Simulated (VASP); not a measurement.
Method: PBE GGA, VASP's PBE PAW potentials (set 64) (plane waves; VASP).

A VASP calculation is set up with these files.

File POSCAR:
```
In31P32
1.0
 11.9995217336   0.0000000000   0.0000000000
  0.0000000000  11.9995217336   0.0000000000
  0.0000000000   0.0000000000  11.9995217336
In P
31 32
Direct
  0.5000000000   0.0000000000   0.0000000000
  0.7500000000   0.2500000000   0.0000000000
  0.7500000000   0.0000000000   0.2500000000
  0.0000000000   0.0000000000   0.0000000000
  0.2500000000   0.2500000000   0.0000000000
  0.5000000000   0.5000000000   0.0000000000
  0.7500000000   0.7500000000   0.0000000000
  0.2500000000   0.0000000000   0.2500000000
  0.5000000000   0.2500000000   0.2500000000
  0.7500000000   0.5000000000   0.2500000000
  0.5000000000   0.0000000000   0.5000000000
  0.7500000000   0.2500000000   0.5000000000
  0.7500000000   0.0000000000   0.7500000000
  0.0000000000   0.5000000000   0.0000000000
  0.2500000000   0.7500000000   0.0000000000
  0.0000000000   0.2500000000   0.2500000000
  0.2500000000   0.5000000000   0.2500000000
  0.5000000000   0.7500000000   0.2500000000
  0.0000000000   0.0000000000   0.5000000000
  0.2500000000   0.2500000000   0.5000000000
  0.7500000000   0.7500000000   0.5000000000
  0.2500000000   0.0000000000   0.7500000000
  0.5000000000   0.2500000000   0.7500000000
  0.7500000000   0.5000000000   0.7500000000
  0.0000000000   0.7500000000   0.2500000000
  0.0000000000   0.5000000000   0.5000000000
  0.2500000000   0.7500000000   0.5000000000
  0.0000000000   0.2500000000   0.7500000000
  0.2500000000   0.5000000000   0.7500000000
  0.5000000000   0.7500000000   0.7500000000
  0.0000000000   0.7500000000   0.7500000000
  0.6250000000   0.1250000000   0.1250000000
  0.8750000000   0.3750000000   0.1250000000
  0.8750000000   0.1250000000   0.3750000000
  0.1250000000   0.1250000000   0.1250000000
  0.3750000000   0.3750000000   0.1250000000
  0.6250000000   0.6250000000   0.1250000000
  0.8750000000   0.8750000000   0.1250000000
  0.3750000000   0.1250000000   0.3750000000
  0.6253970000   0.3789800000   0.3783840000
  0.8750000000   0.6250000000   0.3750000000
  0.6250000000   0.1250000000   0.6250000000
  0.8750000000   0.3750000000   0.6250000000
  0.8750000000   0.1250000000   0.8750000000
  0.1250000000   0.6250000000   0.1250000000
  0.3750000000   0.8750000000   0.1250000000
  0.1250000000   0.3750000000   0.3750000000
  0.3759010000   0.6266260000   0.3753440000
  0.6250000000   0.8750000000   0.3750000000
  0.1250000000   0.1250000000   0.6250000000
  0.3760340000   0.3789900000   0.6264110000
  0.6245470000   0.6226530000   0.6282850000
  0.8750000000   0.8750000000   0.6250000000
  0.3750000000   0.1250000000   0.8750000000
  0.6250000000   0.3750000000   0.8750000000
  0.8750000000   0.6250000000   0.8750000000
  0.1250000000   0.8750000000   0.3750000000
  0.1250000000   0.6250000000   0.6250000000
  0.3750000000   0.8750000000   0.6250000000
  0.1250000000   0.3750000000   0.8750000000
  0.3750000000   0.6250000000   0.8750000000
  0.6250000000   0.8750000000   0.8750000000
  0.1250000000   0.8750000000   0.8750000000
```

### KPOINTS
```
Automatic mesh
0
Gamma
1 1 1
0 0 0
```

**INCAR**
```
# general
SYSTEM  = In31P32
PREC    = Normal
ENCUT   = 400
LREAL   = Auto
LASPH   = .TRUE.
ISYM    = 0

# electronic loop
EDIFF   = 1E-5
NELM    = 100
NELMIN  = 4
ALGO    = Fast
LMAXMIX = 4

# smearing
ISMEAR  = 0
SIGMA   = 0.05

# functional
GGA     = PE

# spin
ISPIN   = 2
MAGMOM  = 63*0.0476
NUPDOWN = 3

# ions
IBRION  = 2
NSW     = 60
ISIF    = 2
EDIFFG  = -0.03

# output
LWAVE   = .TRUE.
LCHARG  = .FALSE.
LORBIT  = 10
```

POTCAR, in this order: In P (PBE.64 set). Program: vasp_gam.

The supercell is sampled at Γ alone, which is coarse: total energies, pressure and levels can be off, energies of defects by several tenths of an eV.

Task: What does the run give for the energy per atom (σ→0)?

Result: 
| Item | Result |
|---|---|
| energy per atom (σ→0) | -4082 meV/atom |

### OSZICAR
```
...
  11 F= -.25717075E+03 E0= -.25717075E+03  d E =-.263006E-02  mag=     3.0000
       N       E                     dE             d eps       ncg     rms          rms(c)
DAV:   1    -0.257170752108E+03    0.39291E-05   -0.55052E-02   728   0.384E-01    0.121E-01
RMM:   2    -0.257171081082E+03   -0.32897E-03   -0.36108E-03   636   0.122E-01    0.298E-02
RMM:   3    -0.257171140441E+03   -0.59359E-04   -0.66502E-04   643   0.569E-02    0.291E-02
RMM:   4    -0.257171147565E+03   -0.71240E-05   -0.13078E-04   649   0.260E-02    0.275E-02
RMM:   5    -0.257171140371E+03    0.71934E-05   -0.26183E-05   417   0.116E-02
  12 F= -.25717114E+03 E0= -.25717114E+03  d E =-.301763E-02  mag=     3.0000
```

The cell is a supercell with a defect, built from InP (zinc blende): vac_In. NUPDOWN holds its total moment at 3 μB, so this need not be the lowest spin state.
